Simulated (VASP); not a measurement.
Calculation: PBE GGA, VASP's PBE PAW potentials (set 64) (plane waves; VASP).

The input files of a VASP run:

**POSCAR**
```
BaSnO3
1
    4.1882094173     0.0000000000     0.0000000000
    0.0000000000     4.1882094173     0.0000000000
    0.0000000000     0.0000000000     4.1882094173
Ba Sn O
1 1 3
Direct
  0.0000000000   0.0000000000   0.0000000000
  0.5000000000   0.5000000000   0.5000000000
  0.5000000000   0.0000000000   0.5000000000
  0.0000000000   0.5000000000   0.5000000000
  0.5000000000   0.5000000000   0.0000000000
```

**INCAR**
```
ALGO = Normal
EDIFF = 1E-7
ENCUT = 520
GGA = PE
ISIF = 2
ISMEAR = -5
LASPH = .TRUE.
LCHARG = .TRUE.
LEFG = .TRUE.
LMAXMIX = 4
LORBIT = 11
LREAL = .FALSE.
LWAVE = .FALSE.
NEDOS = 601
NELM = 100
PREC = Accurate
SYSTEM = BaSnO3
```

KPOINTS:
```
Automatic mesh
0
Gamma
6 6 6
0 0 0
```

POTCAR, in this order: Ba_sv Sn_d O (PBE.64 set). Program: vasp_std.

Unless said otherwise, spin-orbit coupling is left out, though it shifts the bands of the heavy elements here.

Question: What does the run give for the energy per atom (σ→0), band gap (on the k-mesh)?

Answer: 
The energy per atom (σ→0) is -6.286 eV/atom and the band gap (on the k-mesh) is 0.33 eV.

### OSZICAR
```
...
DAV:   9    -0.314311893256E+02    0.90938E-02   -0.70531E-02  1515   0.240E+00    0.149E-01
DAV:  10    -0.314319930959E+02   -0.80377E-03   -0.51517E-03  1418   0.770E-01    0.644E-02
DAV:  11    -0.314320456852E+02   -0.52589E-04   -0.10873E-03  1573   0.311E-01    0.317E-02
DAV:  12    -0.314320323852E+02    0.13300E-04   -0.76493E-05  1348   0.698E-02    0.159E-02
DAV:  13    -0.314320294293E+02    0.29559E-05   -0.26478E-05  1404   0.336E-02    0.314E-03
DAV:  14    -0.314320295799E+02   -0.15057E-06   -0.98409E-07  1478   0.871E-03    0.267E-03
DAV:  15    -0.314320295682E+02    0.11689E-07   -0.36750E-08   742   0.148E-03
   1 F= -.31432030E+02 E0= -.31432030E+02  d E =0.000000E+00
```

The compound is BaSnO3 in the cubic perovskite structure. It was relaxed first, which changed the volume by +5 %.
